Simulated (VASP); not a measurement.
GeO$_{2}$ (quartz): the PBEsol gap over mesh and path against the volume, with shape and ions relaxed at each volume; PBEsol's own equilibrium is at 13.668 Å³/atom. VASP (PAW), 520 eV cut-off, 6×6×5 Γ-centred mesh, Gaussian smearing of 0.050 eV, potentials Ge_d O.  Fit the value as a straight line in ln V.

```csv
V (Å³/atom),PBEsol gap over mesh and path (eV)
12.028,3.402
12.438,3.409
12.848,3.408
13.258,3.392
13.668,3.365
14.078,3.325
```

**Question.** Fit the rows as the text says and predict the value at 14.488.

**Answer.** The slope against ln V is -0.48 eV. This is only an average over the rows, not the deformation potential at equilibrium: the gap passes through a maximum under compression and falls more steeply near the equilibrium volume. The line misses the rows by up to 0.022 and gives 3.333 at 14.488. The run gave 3.277, -0.056 from the line, since the gap curves downwards. A straight line is a poor form already within the rows, and worse beyond them.

Left out are failed runs and those whose mesh is unfit for this quantity.

The compound is GeO2 in the quartz structure, a metastable form; rutile is stable.
